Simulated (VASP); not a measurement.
# Sr2TeO (P4/mmm) in VASP: notebook

The runs below take Sr2TeO through single point, relaxation of cell and atoms, with PBE.

Everything below comes from runs of VASP 6.6.1. Logs are shortened: lines on timing, memory, paths and dates and some standing lists are left out, and cuts for length are marked.

## (1) The cell of the first run

It takes space group P4/mmm (No. 123, tetragonal). Conventional cell: a = 5.034 Å, b = 5.034 Å, c = 4.589 Å, α = 90.00°, β = 90.00°, γ = 90.00°. Around Sr (site symmetry mmm) lie 2 O at 2.52 Å. Te (site symmetry 4/mmm) is surrounded by 8 Sr at 3.41 Å. O (site symmetry 4/mmm) has 4 Sr at 2.52 Å as nearest neighbours.

The cell was built by a generator and needn't be a form met in nature.

## (2) Single point, PBE (species swapped into the SrFeO2 type (P4/mmm, No. 123))

File INCAR:

```
PREC = Accurate ; ENCUT = 520
EDIFF = 1E-7 ; ISMEAR = 0
SIGMA = 0.02 ; LREAL = F
LASPH = T ; NELM = 100
ALGO = Normal ; ISIF = 2
LWAVE = F ; LCHARG = F
GGA = PE ; NBANDS = 24
```

File KPOINTS:

```
regular mesh
0
Gamma
  6 6 6
```

File POSCAR:

```
Sr2TeO
1.0
    5.0339100722      0.0000000000      0.0000000000
    0.0000000000      5.0339100722      0.0000000000
    0.0000000000      0.0000000000      4.5889547826
Sr Te O
2 1 1
Direct
    0.5000000000      0.0000000000      0.0000000000
    0.0000000000      0.5000000000      0.0000000000
    0.5000000000      0.5000000000      0.5000000000
    0.0000000000      0.0000000000      0.0000000000
```

Potentials or basis: VASP PAW PBE potentials, release 64 (Sr_sv, Te, O).

Run with:

```bash
> cat potpaw_PBE.64/Sr_sv/POTCAR potpaw_PBE.64/Te/POTCAR potpaw_PBE.64/O/POTCAR > POTCAR
> mpirun -np 1 vasp_std > vasp.out
```

OUTCAR:

```text
PREC = Accurate
   ENCUT = 520
   EDIFF = 1E-7
   ISMEAR = 0
   LREAL = F
   LASPH = T
   NELM = 100
   ISIF = 2
   GGA = PE

 ion  position               nearest neighbor table
   1  0.500  0.000  0.000-   4 2.52   4 2.52   3 3.41   3 3.41   3 3.41   3 3.41   2 3.56   2 3.56
                             2 3.56   2 3.56
   2  0.000  0.500  0.000-   4 2.52   4 2.52   3 3.41   3 3.41   3 3.41   3 3.41   1 3.56   1 3.56
                             1 3.56   1 3.56
   3  0.500  0.500  0.500-   1 3.41   2 3.41   1 3.41   2 3.41   1 3.41   1 3.41   2 3.41   2 3.41

   4  0.000  0.000  0.000-   1 2.52   2 2.52   2 2.52   1 2.52

  LATTYP: Found a simple tetragonal cell.
 ALAT       =     5.0339100722
 C/A-ratio  =     0.9116084151

  Lattice vectors:

 A1 = (   5.0339100722,   0.0000000000,   0.0000000000)
 A2 = (   0.0000000000,   5.0339100722,   0.0000000000)
 A3 = (   0.0000000000,   0.0000000000,   4.5889547826)

Analysis of symmetry for initial positions (statically):
=====================================================================
 Subroutine PRICEL returns:
 Original cell was already a primitive cell.

 Routine SETGRP: Setting up the symmetry group for a
 simple tetragonal supercell.

 Subroutine GETGRP returns: Found 16 space group operations
 (whereof 16 operations were pure point group operations)
 out of a pool of 16 trial point group operations.

The static configuration has the point symmetry D_4h.

Analysis of symmetry for dynamics (positions and initial velocities):
=====================================================================
 Subroutine PRICEL returns:
 Original cell was already a primitive cell.

 Routine SETGRP: Setting up the symmetry group for a
 simple tetragonal supercell.

 Subroutine GETGRP returns: Found 16 space group operations
 (whereof 16 operations were pure point group operations)
 out of a pool of 16 trial point group operations.

The dynamic configuration has the point symmetry D_4h.

 Subroutine INISYM returns: Found 16 space group operations
 (whereof 16 operations are pure point group operations),
 and found     1 'primitive' translations

----------------------------------------------------------------------------------------

                                     Primitive cell

  volume of cell :     116.2853

  direct lattice vectors                    reciprocal lattice vectors
     5.033910072  0.000000000  0.000000000     0.198652734  0.000000000  0.000000000
     0.000000000  5.033910072  0.000000000     0.000000000  0.198652734  0.000000000
     0.000000000  0.000000000  4.588954783     0.000000000  0.000000000  0.217914546

  length of vectors
     5.033910072  5.033910072  4.588954783     0.198652734  0.198652734  0.217914546

  position of ions in fractional coordinates (direct lattice)
     0.500000000  0.000000000  0.000000000
     0.000000000  0.500000000  0.000000000
     0.500000000  0.500000000  0.500000000
     0.000000000  0.000000000  0.000000000

  ion indices of the primitive-cell ions
   primitive index   ion index
                 1           1
                 2           2
                 3           3
                 4           4

----------------------------------------------------------------------------------------

 KPOINTS: regular mesh

Automatic generation of k-mesh.
 Grid dimensions read from file:
 generate k-points for:    6    6    6

 Generating k-lattice:

  Cartesian coordinates                     Fractional coordinates (reciprocal lattice)
     0.033108789  0.000000000  0.000000000     0.166666667  0.000000000  0.000000000
     0.000000000  0.033108789  0.000000000     0.000000000  0.166666667  0.000000000
     0.000000000  0.000000000  0.036319091     0.000000000  0.000000000  0.166666667

  Length of vectors
     0.033108789  0.033108789  0.036319091

  Shift w.r.t. Gamma in fractional coordinates (k-lattice)
     0.000000000  0.000000000  0.000000000

 Subroutine IBZKPT returns following result:
 ===========================================

 Found     40 irreducible k-points:

 Following reciprocal coordinates:
            Coordinates               Weight
  0.000000  0.000000  0.000000      1.000000
  0.166667  0.000000  0.000000      4.000000
  0.333333  0.000000  0.000000      4.000000
  0.500000  0.000000  0.000000      2.000000
  0.166667  0.166667  0.000000      4.000000
  0.333333  0.166667  0.000000      8.000000
[... 16 lines left out ...]
  0.333333  0.000000  0.333333      8.000000
  0.500000  0.000000  0.333333      4.000000
 [... further k-points ...]
   k-points           NKPTS =     40   k-points in BZ     NKDIM =     40   number of bands    NBANDS=     24
   number of dos      NEDOS =    301   number of ions     NIONS =      4
   total plane-waves  NPLWV =  57600
   dimension x,y,z NGX =    40 NGY =   40 NGZ =   36
   dimension x,y,z NGXF=    80 NGYF=   80 NGZF=   72
   ions per type =               2   1   1
[... 65 lines left out ...]
 cond. band min:       3.4342725885   @ k =   0.0000   0.0000   0.0000
 fundamental gap:      1.3055637114
 Fermi energy:         2.2978725106

 k-point     1 :       0.0000    0.0000    0.0000
  band No.  band energies     occupation
      1     -31.9845      2.00000
      2     -31.8835      2.00000
      3     -14.3303      2.00000
      4     -14.3303      2.00000
      5     -14.0894      2.00000
      6     -13.9416      2.00000
[... 16 lines left out ...]
     23       9.1364      0.00000
     24       9.1377      0.00000

 k-point     2 :       0.1667    0.0000    0.0000
  band No.  band energies     occupation
      1     -31.9775      2.00000
      2     -31.8900      2.00000
      3     -14.3549      2.00000
      4     -14.3049      2.00000
      5     -14.0784      2.00000
      6     -13.9504      2.00000
[... 16 lines left out ...]
     23       8.8650      0.00000
     24       9.1375      0.00000

 k-point     3 :       0.3333    0.0000    0.0000
  band No.  band energies     occupation
      1     -31.9586      2.00000
      2     -31.9081      2.00000
      3     -14.4277      2.00000
      4     -14.2451      2.00000
      5     -14.1903      2.00000
      6     -14.0493      2.00000
[... 16 lines left out ...]
     23       8.3154      0.00000
     24       8.6381      0.00000

 k-point     4 :       0.5000    0.0000    0.0000
  band No.  band energies     occupation
      1     -31.9336      2.00000
      2     -31.9326      2.00000
      3     -14.4849      2.00000
      4     -14.2634      2.00000
      5     -14.2078      2.00000
      6     -14.0134      2.00000
[... 16 lines left out ...]
     23       8.0073      0.00000
     24       8.4510      0.00000

 k-point     5 :       0.1667    0.1667    0.0000
  band No.  band energies     occupation
      1     -31.9714      2.00000
      2     -31.8956      2.00000
      3     -14.4638      2.00000
      4     -14.2068      2.00000
      5     -14.1410      2.00000
      6     -14.0687      2.00000
[... 16 lines left out ...]
     23       8.8528      0.00000
     24       8.8924      0.00000

 k-point     6 :       0.3333    0.1667    0.0000
  band No.  band energies     occupation
      1     -31.9549      2.00000
      2     -31.9112      2.00000
      3     -14.6057      2.00000
      4     -14.3563      2.00000
      5     -14.1036      2.00000
      6     -14.0431      2.00000
[... 16 lines left out ...]
     23       8.2097      0.00000
     24       8.4754      0.00000
[... 379 lines left out ...]
 k-point    21 :       0.0000    0.0000    0.3333
  band No.  band energies     occupation
      1     -31.9828      2.00000
      2     -31.8823      2.00000
      3     -14.3194      2.00000
      4     -14.3194      2.00000
      5     -14.1719      2.00000
      6     -13.9769      2.00000
[... 16 lines left out ...]
     23       8.4838      0.00000
     24       8.4838      0.00000

 k-point    22 :       0.1667    0.0000    0.3333
  band No.  band energies     occupation
      1     -31.9758      2.00000
      2     -31.8888      2.00000
      3     -14.3427      2.00000
      4     -14.2942      2.00000
      5     -14.1567      2.00000
      6     -13.9876      2.00000
[... 16 lines left out ...]
     23       8.1303      0.00000
     24       8.6168      0.00000

 k-point    23 :       0.3333    0.0000    0.3333
  band No.  band energies     occupation
      1     -31.9570      2.00000
      2     -31.9067      2.00000
      3     -14.4180      2.00000
      4     -14.2347      2.00000
      5     -14.1760      2.00000
      6     -14.1147      2.00000
[... 16 lines left out ...]
     23       7.9160      0.00000
     24       8.3520      0.00000

 k-point    24 :       0.5000    0.0000    0.3333
  band No.  band energies     occupation
      1     -31.9321      2.00000
      2     -31.9311      2.00000
      3     -14.4789      2.00000
      4     -14.2410      2.00000
      5     -14.1975      2.00000
      6     -14.0716      2.00000
[... 16 lines left out ...]
     23       8.0307      0.00000
     24       8.4450      0.00000

 [... further k-points ...]
[... 5 lines left out ...]
  --------------------------------------------------------------------------------------
  -------------------------------------------------------------------------------------
  Total        0.2219433      0.2219433      0.0388527      0.0000000     -0.0000000     -0.0000000
  in kB        3.0579322      3.0579322      0.5353119      0.0000000     -0.0000000     -0.0000000
  external PRESSURE =       2.2170588 kB  Pullay stress =       0.0000000 kB

 VOLUME and BASIS-vectors are now :
 -----------------------------------------------------------------------------
  energy-cutoff  :      520.00
  volume of cell :      116.29
      direct lattice vectors                 reciprocal lattice vectors
     5.033910072  0.000000000  0.000000000     0.198652734  0.000000000  0.000000000
     0.000000000  5.033910072  0.000000000     0.000000000  0.198652734  0.000000000
     0.000000000  0.000000000  4.588954783     0.000000000  0.000000000  0.217914546

 POSITION                                       TOTAL-FORCE (eV/Angst)
 -----------------------------------------------------------------------------------
      2.51696      0.00000      0.00000         0.000000      0.000000      0.000000
      0.00000      2.51696      0.00000         0.000000      0.000000      0.000000
      2.51696      2.51696      2.29448         0.000000      0.000000      0.000000
      0.00000      0.00000      0.00000         0.000000      0.000000      0.000000
 -----------------------------------------------------------------------------------
    total drift:                                0.000000      0.000000     -0.000000

  FREE ENERGIE OF THE ION-ELECTRON SYSTEM (eV)
  ---------------------------------------------------
  free  energy   TOTEN  =       -19.3575200038 eV

  energy  without entropy=      -19.3575200038  energy(sigma->0) =      -19.35752000
```

Run time: 59 s. Hardware: 1 thread of Intel Xeon 6975P-C (Granite Rapids), shared host; peak memory 0.29 GiB.

What came out:

```yaml
Free_energy: -19.3575 eV
Pressure: 0.2 GPa
Band_gap_on_the_k_mesh: 1.31 eV, direct
```

Stress tensor (GPa, compression positive):
```
0.31 0.00 0.00
0.00 0.31 0.00
0.00 0.00 0.05
```

Levels at points of the mesh, in eV from the valence-band top:
| k point | band 14 | band 15 | band 16 | band 17 | band 18 | band 19 |
| --- | --- | --- | --- | --- | --- | --- |
| (0.00, 0.00, 0.00) | -0.03 | -0.03 | 0.00 | 1.31 | 2.81 | 2.89 |
| (0.50, 0.00, 0.00) | -0.80 | -0.42 | -0.35 | 2.50 | 3.54 | 4.37 |
| (0.50, 0.50, 0.00) | -1.28 | -1.28 | -0.56 | 3.97 | 3.97 | 4.30 |
| (0.00, 0.00, 0.50) | -0.45 | -0.17 | -0.17 | 3.16 | 4.99 | 5.00 |
| (0.50, 0.00, 0.50) | -1.26 | -0.37 | -0.08 | 3.60 | 4.25 | 4.27 |
| (0.50, 0.50, 0.50) | -1.22 | -1.22 | -1.06 | 2.97 | 2.97 | 4.27 |

Caveat: spin-orbit coupling is left out, which moves the levels of the heavy elements.

## (3) Relaxation of cell and atoms, PBE (species swapped into the SrFeO2 type (P4/mmm, No. 123))

File INCAR:

```
SYSTEM = Sr2TeO
  PREC = Accurate
  ENCUT = 600
  EDIFF = 1E-6
  ISMEAR = 0
  SIGMA = 0.02
  LREAL = .FALSE.
  LASPH = .TRUE.
  NELM = 100
  ALGO = Fast
  ISIF = 3
  LWAVE = .FALSE.
  LCHARG = .FALSE.
  GGA = PE
  IBRION = 2
  NSW = 100
  EDIFFG = -0.01
```

File KPOINTS:

```
Automatic mesh
0
G
  6 6 6
  0 0 0
```

File POSCAR:

```
Sr2TeO
1.0
    5.0324616450      0.0000000000      0.0000000000
    0.0000000000      5.0324616450      0.0000000000
    0.0000000000      0.0000000000      4.5853695973
Sr Te O
2 1 1
Direct
    0.5000000000      0.0000000000      0.0000000000
    0.0000000000      0.5000000000      0.0000000000
    0.5000000000      0.5000000000      0.5000000000
    0.0000000000      0.0000000000      0.0000000000
```

Potentials or basis: VASP PAW PBE potentials, release 64 (Sr_sv, Te, O).

Run with:

```bash
> cat potpaw_PBE.64/Sr_sv/POTCAR potpaw_PBE.64/Te/POTCAR potpaw_PBE.64/O/POTCAR > POTCAR
> mpirun -np 1 vasp_std > vasp.out
```

Run time: 2.2 min. Hardware: 1 thread of Intel Xeon 6975P-C (Granite Rapids), shared host; peak memory 0.33 GiB.

Results (log left out):

```
Free energy                            : -19.3593 eV
Relaxed volume                         : 29.18 Å³/atom
Relaxed cell                           : a = 5.044 Å, b = 5.044 Å, c = 4.589 Å, α = 90.00°, β = 90.00°, γ = 90.00°
Space group after relaxing (to 0.05 Å) : P4/mmm (No. 123)
Energy gained by relaxing              : 0.1 meV/atom
Ionic steps                            : 3
Pressure after relaxing                : 0.0 GPa
Band gap on the k mesh                 : 1.31 eV, direct
```

The path:
| step | energy change (eV) | largest force (eV/Å) | pressure (GPa) | volume (Å³) |
| --- | --- | --- | --- | --- |
| 1 | 0.0000 | 0.0000 | 0.28 | 116.13 |
| 2 | -0.0005 | 0.0000 | -0.10 | 116.97 |
| 3 | -0.0006 | 0.0000 | 0.00 | 116.74 |

Final structure:
```
CELL_PARAMETERS angstrom
5.04395 0.00000 0.00000
0.00000 5.04395 0.00000
0.00000 0.00000 4.58854
ATOMIC_POSITIONS crystal
Sr 0.50000 0.00000 0.00000
Sr 0.00000 0.50000 0.00000
Te 0.50000 0.50000 0.50000
O 0.00000 0.00000 0.00000
```

Levels at points of the mesh, in eV from the valence-band top:
| k point | band 14 | band 15 | band 16 | band 17 | band 18 | band 19 |
| --- | --- | --- | --- | --- | --- | --- |
| (0.00, 0.00, 0.00) | -0.04 | -0.04 | 0.00 | 1.31 | 2.78 | 2.88 |
| (0.50, 0.00, 0.00) | -0.82 | -0.43 | -0.34 | 2.49 | 3.52 | 4.36 |
| (0.50, 0.50, 0.00) | -1.28 | -1.28 | -0.56 | 3.96 | 3.96 | 4.29 |
| (0.00, 0.00, 0.50) | -0.45 | -0.18 | -0.18 | 3.15 | 4.97 | 5.00 |
| (0.50, 0.00, 0.50) | -1.27 | -0.38 | -0.08 | 3.57 | 4.22 | 4.26 |
| (0.50, 0.50, 0.50) | -1.23 | -1.23 | -1.05 | 2.95 | 2.95 | 4.26 |

Caveat: spin-orbit coupling is left out, which moves the levels of the heavy elements. A k mesh can miss the band edges.

## (4) Single point, PBE (species swapped into the SrFeO2 type (P4/mmm, No. 123))

File INCAR:

```
ALGO     = Normal         # electronic algorithm
EDIFF    = 1E-7           # SCF threshold, eV
ENCUT    = 520            # plane-wave cutoff, eV
GGA      = PE             # functional
ISIF     = 2              # what is computed and relaxed
ISMEAR   = 0              # smearing method
LASPH    = True           # aspherical terms in the spheres
LCHARG   = False          # write CHGCAR
LREAL    = False          # projectors in reciprocal space
LWAVE    = False          # write WAVECAR
NBANDS   = 24             # bands
NELM     = 60             # most SCF steps
PREC     = Accurate       # precision mode
SIGMA    = 0.1            # smearing width, eV
```

File KPOINTS:

```
k-points
0
Gamma
  4 4 4
```

POSCAR is that of step 3.

Run with:

```bash
> cat potpaw_PBE.64/Sr_sv/POTCAR potpaw_PBE.64/Te/POTCAR potpaw_PBE.64/O/POTCAR > POTCAR
> mpirun -np 1 vasp_std > vasp.out
```

It took 32 s on 1 thread of Intel Xeon 6975P-C (Granite Rapids), shared host; peak memory 0.25 GiB.

The run converged. Its results:

```yaml
Free_energy: -19.3499 eV
Pressure: 0.3 GPa
Band_gap_on_the_k_mesh: 1.31 eV, direct
```

Stress tensor (GPa, compression positive):
```
0.37 0.00 0.00
0.00 0.37 0.00
0.00 0.00 0.17
```

Levels at points of the mesh, in eV from the valence-band top:
```csv
k point,band 12,band 13,band 14,band 15,band 16,band 17,band 18,band 19,band 20,band 21
"(0.00, 0.00, 0.00)",-0.89,-0.83,-0.03,-0.03,0.00,1.31,2.81,2.89,3.14,3.85
"(0.50, 0.00, 0.00)",-1.46,-1.20,-0.80,-0.42,-0.35,2.50,3.55,4.37,4.57,5.19
"(0.50, 0.50, 0.00)",-2.46,-1.62,-1.28,-1.28,-0.56,3.97,3.97,4.30,4.72,6.12
"(0.00, 0.00, 0.50)",-1.42,-1.42,-0.45,-0.17,-0.17,3.16,4.99,5.01,5.63,5.63
"(0.50, 0.00, 0.50)",-1.79,-1.36,-1.26,-0.37,-0.08,3.60,4.25,4.27,5.32,5.60
"(0.50, 0.50, 0.50)",-1.68,-1.68,-1.22,-1.22,-1.06,2.97,2.97,4.28,5.39,5.84
```

Caveat: spin-orbit coupling is left out, which moves the levels of the heavy elements.

## (5) Overview

```tsv
task	cell	k mesh	cutoff (eV)	smearing	gap on the mesh (eV)	pressure (GPa)
single point	species swapped into the SrFeO2 type (P4/mmm, No. 123)	6 × 6 × 6	520	gaussian 0.02 eV	1.31	0.2
relaxation of cell and atoms	relaxed from: species swapped into the SrFeO2 type (P4/mmm, No. 123)	6 × 6 × 6	600	gaussian 0.02 eV	1.31	0.0
single point	species swapped into the SrFeO2 type (P4/mmm, No. 123)	4 × 4 × 4	520	gaussian 0.1 eV	1.31	0.3
```

Alike in all rows: level PBE; potentials or basis VASP PAW PBE potentials, release 64 (Sr_sv, Te, O); no spin polarisation.

Caveats: spin-orbit coupling is left out, which moves the levels of the heavy elements.

Absolute energies hang on the potentials; compare differences alone.
